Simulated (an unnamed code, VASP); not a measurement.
# NaGeF3: VASP beside the unnamed code, part 2 of 2

Wanted: the spread between two codes on one cell, functional and k mesh. The cell is generated by rule, not measured, and may not be a known phase. The cell is taken from a series of runs on this material, whose earlier steps may have relaxed, scaled, displaced or heated it; both programs get it as it stands.

VASP 6.6.1 and the unnamed code.

So far: Set-up; the unnamed code: relaxation of cell and atoms, PBEsol.

## (3) VASP: relaxation of cell and atoms, PBEsol

Level of this step: PBEsol; plane waves and PAW (Na_pv, Ge_d, F); invented cell (VASP).

The same cell, functional and mesh now go to VASP, with its own data sets.

Lines of VASP's logs that name or quote its potential files are left out.

INCAR

```
SYSTEM = NaGeF3
PREC = Accurate
ENCUT = 600
EDIFF = 1E-07
NELM = 120
ISMEAR = 0
SIGMA = 0.01
LREAL = .FALSE.
ALGO = Normal
GGA = PS
NBANDS = 52
LORBIT = 11
LWAVE = .FALSE.
LCHARG = .FALSE.
ISIF = 3
IBRION = 2
NSW = 80
EDIFFG = -0.005
LASPH = .TRUE.
GGA_COMPAT = .FALSE.
NELMIN = 4
EFERMI = MIDGAP
KPAR = 2
```

POSCAR

```
NaGeF3
1.0
    4.3407140000      0.0000000000      0.0000000000
    0.0000000000      4.3407140000      0.0000000000
    0.0000000000      0.0000000000      8.6814280000
Na Ge F
2 2 6
Direct
    0.0000000000      0.0000000000      0.0000000000
    0.0000000000      0.0000000000      0.5000000000
    0.5000000000      0.5054533655      0.2500000000
    0.5000000000      0.4945466345      0.7500000000
    0.5000000000      0.5000000000      0.0000000000
    0.5000000000      0.5000000000      0.5000000000
    0.5000000000      0.9493170939      0.2500000000
    0.5000000000      0.0506829061      0.7500000000
    0.0000000000      0.5154415840      0.2500000000
    0.0000000000      0.4845584160      0.7500000000
```

KPOINTS

```
Automatic mesh
0
Gamma
6 6 4
0 0 0
```

PAW data sets: Na_pv, Ge_d and F (PBE family, release 64).

Command:

```
> mpirun -np 2 vasp_std
```

Numbers of over 12 decimals in the logs are rounded to 6 here.

The log of the run:

```text
[banner, memory and clock lines left out]
running    2 mpi-ranks, on    1 nodes
 distrk:  each k-point on    1 cores,    2 groups
 distr:  one band on    1 cores,    1 groups

 POSCAR found type information on POSCAR NaGeF
 POSCAR found :  3 types and      10 ions
|                                                                             |
|               ----> ADVICE to this user running VASP <----                  |
|                                                                             |
|     You enforced a specific xc type in the INCAR file but a different       |
|     [... a line on the potential file left out ...]
|     I HOPE YOU KNOW WHAT YOU ARE DOING!                                     |
|                                                                             |

 LDA part: xc-table for (Slater+PW92), standard interpolation
 POSCAR, INCAR and KPOINTS ok, starting setup
 FFT: planning ... GRIDC
 FFT: planning ... GRID_SOFT
 FFT: planning ... GRID
 WAVECAR not read
 entering main loop
       N       E                     dE             d eps       ncg     rms          rms(c)
DAV:   1     0.126777926272E+04    0.12678E+04   -0.44602E+04  6600   0.331E+03
DAV:   2     0.224873019241E+03   -0.10429E+04   -0.98431E+03  5480   0.102E+03
DAV:   3    -0.262448037185E+02   -0.25112E+03   -0.24484E+03  5544   0.288E+02
DAV:   4    -0.491683427217E+02   -0.22924E+02   -0.22756E+02  5976   0.981E+01
DAV:   5    -0.498236078112E+02   -0.65527E+00   -0.65347E+00  5744   0.172E+01    0.113E+01
DAV:   6    -0.460565220587E+02    0.37671E+01   -0.13740E+01  7680   0.322E+01    0.425E+00
DAV:   7    -0.460063900539E+02    0.50132E-01   -0.89413E-01  5744   0.579E+00    0.253E+00
DAV:   8    -0.459461367567E+02    0.60253E-01   -0.17199E-01  7132   0.633E+00    0.496E-01
DAV:   9    -0.459425615400E+02    0.35752E-02   -0.43708E-02  7644   0.252E+00    0.199E-01
DAV:  10    -0.459436316415E+02   -0.10701E-02   -0.77782E-03  5868   0.915E-01    0.647E-02
DAV:  11    -0.459436950202E+02   -0.63379E-04   -0.12106E-03  6380   0.351E-01    0.327E-02
DAV:  12    -0.459437166176E+02   -0.21597E-04   -0.33287E-04  6696   0.267E-01    0.239E-02
DAV:  13    -0.459437170465E+02   -0.42888E-06   -0.11881E-04  6704   0.109E-01    0.794E-03
DAV:  14    -0.459437199197E+02   -0.28732E-05   -0.18049E-05  6152   0.394E-02    0.425E-03
DAV:  15    -0.459437200063E+02   -0.86646E-07   -0.26935E-06  6776   0.224E-02    0.143E-03
DAV:  16    -0.459437199104E+02    0.95875E-07   -0.54494E-07  5320   0.599E-03
   1 F= -.45943720E+02 E0= -.45943720E+02  d E =-.459437E+02
[... from here on, the cycles between the ionic steps are left out ...]
   2 F= -.45967889E+02 E0= -.45967889E+02  d E =-.241692E-01
  29 F= -.46146395E+02 E0= -.46146395E+02  d E =-.640717E-03
  30 F= -.46146400E+02 E0= -.46146400E+02  d E =-.645108E-03
  31 F= -.46146786E+02 E0= -.46146786E+02  d E =-.386468E-03
  32 F= -.46146813E+02 E0= -.46146813E+02  d E =-.412940E-03
  33 F= -.46146814E+02 E0= -.46146814E+02  d E =-.414460E-03
  34 F= -.46146945E+02 E0= -.46146945E+02  d E =-.130438E-03
  35 F= -.46147022E+02 E0= -.46147022E+02  d E =-.207786E-03
  36 F= -.46147055E+02 E0= -.46147055E+02  d E =-.332882E-04
  37 F= -.46147066E+02 E0= -.46147066E+02  d E =-.442328E-04
 curvature:  -1.87 expect dE=-0.810E-04 dE for cont linesearch -0.345E-06
 trial: gam= 1.79806 g(F)=  0.114E-04 g(S)=  0.318E-04 ort =-0.236E-05 (trialstep = 0.541E+00)
 search vector abs. value=  0.133E-03
 bond charge predicted
       N       E                     dE             d eps       ncg     rms          rms(c)
DAV:   1    -0.461471111897E+02   -0.44938E-04   -0.97832E-03  6280   0.632E-01    0.531E-02
DAV:   2    -0.461470906099E+02    0.20580E-04   -0.30563E-04  5308   0.114E-01    0.228E-02
DAV:   3    -0.461470832380E+02    0.73719E-05   -0.15206E-05  6672   0.584E-02    0.109E-02
DAV:   4    -0.461470810062E+02    0.22317E-05   -0.49989E-06  7200   0.310E-02    0.282E-03
DAV:   5    -0.461470809105E+02    0.95710E-07   -0.18576E-06  6092   0.116E-02    0.989E-04
DAV:   6    -0.461470808772E+02    0.33338E-07   -0.68965E-08  2836   0.242E-03
  38 F= -.46147081E+02 E0= -.46147081E+02  d E =-.145742E-04
 trial-energy change:   -0.000015  1 .order   -0.000014   -0.000021   -0.000008
 step:   0.8533(harm=  0.8533)  dis= 0.00089  next Energy=   -46.147083 (dE=-0.166E-04)
 reached required accuracy - stopping structural energy minimisation
```

OUTCAR, selected parts (step 3):

```text
ion  position               nearest neighbor table
   1  0.000  0.000  0.000-
   2  0.000  0.000  0.500-
   3  0.500  0.505  0.250-   7 1.93   6 2.17   5 2.17   9 2.17   9 2.17
   4  0.500  0.495  0.750-   8 1.93   6 2.17   5 2.17  10 2.17  10 2.17
   5  0.500  0.500  0.000-   3 2.17   4 2.17
   6  0.500  0.500  0.500-   3 2.17   4 2.17
   7  0.500  0.949  0.250-   3 1.93
   8  0.500  0.051  0.750-   4 1.93
   9  0.000  0.515  0.250-   3 2.17   3 2.17
  10  0.000  0.485  0.750-   4 2.17   4 2.17

  LATTYP: Found a simple tetragonal cell.
 ALAT       =     4.3407140000
 C/A-ratio  =     2.0000000000

 Subroutine GETGRP returns: Found  8 space group operations
 (whereof  4 operations were pure point group operations)

The static configuration has the point symmetry C_2h.
 The point group associated with its full space group is D_2h.

 Found     48 irreducible k-points:

   k-points           NKPTS =     48   k-points in BZ     NKDIM =     48   number of bands    NBANDS=     52

   dimension x,y,z NGX =    36 NGY =   36 NGZ =   70
   dimension x,y,z NGXF=    72 NGYF=   72 NGZF=  140

   ENCUT  =  600.0 eV  44.10 Ry    6.64 a.u.   8.67  8.67 17.34*2*pi/ulx,y,z

   NELECT =      84.0000    total number of electrons

 k-points in reciprocal lattice and weights: Automatic mesh
   0.00000000  0.00000000  0.00000000       0.007
   0.16666667  0.00000000  0.00000000       0.014
   0.00000000  0.16666667  0.00000000       0.014
   0.33333333  0.00000000  0.00000000       0.014
   0.00000000  0.33333333  0.00000000       0.014
   0.50000000  0.00000000  0.00000000       0.007
   0.00000000  0.50000000  0.00000000       0.007
   0.16666667  0.16666667  0.00000000       0.028
   0.33333333  0.16666667  0.00000000       0.028
[...]
-0.33333333  0.50000000  0.50000000       0.014
   0.50000000  0.50000000  0.50000000       0.007

 average (electrostatic) potential at core
       1 -48.5836       2 -48.5836       3 -77.1111       4 -77.1111       5 -78.0101
       6 -78.0101       7 -78.1182       8 -78.1182       9 -77.9187      10 -77.9187

 E-fermi :   3.0967

 k-point     1 :       0.0000    0.0000    0.0000
  band No.  band energies     occupation
    ...
     38      -2.6865      2.00000
     39      -2.5605      2.00000
     40      -2.5233      2.00000
     41      -1.9900      2.00000
     42       0.2430      2.00000
     43       4.3636      0.00000
     44       4.4819      0.00000
     45       7.1551      0.00000
     46       7.5463      0.00000
     47       7.6322      0.00000
    ...

 k-point     2 :       0.1667    0.0000    0.0000
  band No.  band energies     occupation
    ...
     38      -2.6885      2.00000
     39      -2.6202      2.00000
     40      -2.4757      2.00000
     41      -1.4793      2.00000
     42       0.4563      2.00000
     43       4.4807      0.00000
     44       4.6010      0.00000
     45       6.4740      0.00000
     46       7.1938      0.00000
     47       7.4933      0.00000
    ...

 k-point     3 :       0.0000    0.1667    0.0000
  band No.  band energies     occupation
    ...
     38      -2.6230      2.00000
     39      -2.5937      2.00000
     40      -2.5325      2.00000
     41      -1.6312      2.00000
     42       0.4358      2.00000
     43       4.4865      0.00000
     44       4.5682      0.00000
     45       6.5995      0.00000
     46       7.2330      0.00000
     47       7.3072      0.00000
    ...

  Total        0.0069427      0.0298238      0.0125625      0.0000000      0.0000000      0.0000000
  in kB        0.0675886      0.2903397      0.1222983      0.0000000      0.0000000      0.0000000
  external PRESSURE =       0.1600755 kB  Pullay stress =       0.0000000 kB

  energy-cutoff  :      600.00
  volume of cell :      164.58
      direct lattice vectors                 reciprocal lattice vectors
     4.211512602  0.000000000  0.000000000     0.237444380  0.000000000  0.000000000
     0.000000000  4.561190377  0.000000000     0.000000000  0.219241013  0.000000000
     0.000000000 -0.000000000  8.567430449     0.000000000 -0.000000000  0.116721111

 POSITION                                       TOTAL-FORCE (eV/Angst)
 -----------------------------------------------------------------------------------
      0.00000      0.00000      0.00000         0.000000      0.000000      0.000000
      0.00000      0.00000      4.28372         0.000000      0.000000      0.000000
      2.10576      2.29136      2.14186         0.000000     -0.004266     -0.000000
      2.10576      2.26983      6.42557         0.000000      0.004266      0.000000
      2.10576      2.28060      0.00000         0.000000      0.000000      0.000000
      2.10576      2.28060      4.28372         0.000000      0.000000      0.000000
      2.10576      4.18550      2.14186         0.000000     -0.000541     -0.000000
      2.10576      0.37569      6.42557         0.000000      0.000541      0.000000
      0.00000      2.73404      2.14186         0.000000     -0.003579     -0.000000
      0.00000      1.82715      6.42557         0.000000      0.003579      0.000000
 -----------------------------------------------------------------------------------
    total drift:                                0.000000      0.000000      0.000000

  FREE ENERGIE OF THE ION-ELECTRON SYSTEM (eV)
  ---------------------------------------------------
  free  energy   TOTEN  =       -46.1470808772 eV

  energy  without entropy=      -46.1470808772  energy(sigma->0) =      -46.14708088

 reached required accuracy - stopping structural energy minimisation

 total charge
# of ion       s       p       d       tot
------------------------------------------
    1        0.013   5.957   0.000   5.970
    2        0.013   5.957   0.000   5.970
    3        1.373   0.623  10.109  12.106
    4        1.373   0.623  10.109  12.106
    5        1.742   4.311   0.000   6.053
    6        1.742   4.311   0.000   6.053
    7        1.740   4.326   0.000   6.066
    8        1.740   4.326   0.000   6.066
    9        1.740   4.317   0.000   6.056
   10        1.740   4.317   0.000   6.056
--------------------------------------------------
tot         13.215  39.068  20.219  72.502

[... 3 further parts left out ...]
```

CONTCAR:

```
NaGeF3
   1.00000000000000
     4.2115126015518367    0.0000000000000000    0.0000000000000000
     0.0000000000000000    4.5611903766782707    0.0000000000000000
     0.0000000000000000   -0.0000000000000000    8.5674304485294037
  Na              Ge              F
     2     2     6
Direct
     0.0000000000000000    0.0000000000000000    0.0000000000000000
     0.0000000000000000    0.0000000000000000    0.5000000000000000
     0.5000000000000000    0.5023606923653915    0.2500000000000000
     0.5000000000000000    0.4976393076346083    0.7500000000000000
     0.5000000000000000    0.5000000000000000    0.0000000000000000
     0.5000000000000000    0.5000000000000000    0.5000000000000000
     0.5000000000000000    0.9176329662305514    0.2500000000000000
     0.5000000000000000    0.0823670337694485    0.7500000000000000
     0.0000000000000000    0.5994139440172395    0.2500000000000000
     0.0000000000000000    0.4005860559827608    0.7500000000000000
```

## (4) Differences

Known differences besides the potentials themselves: fixed occupations in the unnamed code, narrow Gaussian smearing in VASP; the data sets hold 88 valence electrons in the unnamed code (on its PAW soft_1 files) and 84 in VASP; the cutoff is 420 eV in the unnamed code and 600 eV in VASP; the unnamed code makes its cores anew for this functional, VASP keeps those of its PBE data sets; the unnamed code adds a Pulay correction to the stress that steers its cell, VASP none. Total energies have different zeros and are not compared.

Compared:

```tsv
quantity	unnamed code	VASP	difference
volume (Å³)	165.64	164.58	+0.64 %
edge a after relaxation, in the typed setting (Å)	4.218	4.212	+0.16 %
edge b after relaxation, in the typed setting (Å)	4.580	4.561	+0.42 %
edge c after relaxation, in the typed setting (Å)	8.573	8.567	+0.07 %
```

## (5) Results

| Item | Value |
| --- | --- |
| difference in volume (relaxation of cell and atoms, PBEsol) | 0.64 % |

The difference in volume is 0.64 % (relaxation of cell and atoms, PBEsol), within the 1.2 % picked in this series as the mark of a large difference, as far as the stopping tolerances let one tell. The data sets hold unlike numbers of valence electrons (88 in the unnamed code and 84 in VASP), so part of the differences may come from the potentials. How closely two codes agree says nothing of how well the functional describes the real material.

[Lines on the potential files, build, host, timing and source positions are cut from VASP's logs without a mark.]

[Logs are printed without paths, hosts, clocks, repeated set-up lines and the standing remarks that a program may print on its own settings, such as how far it seeks lower states.]

[Hosts, paths, dates, database ids (printed as entryN), source tags and the programs' standing remarks are cut or masked in the printed files.]

[VASP runs that did not converge can be left out without a line of their own.]
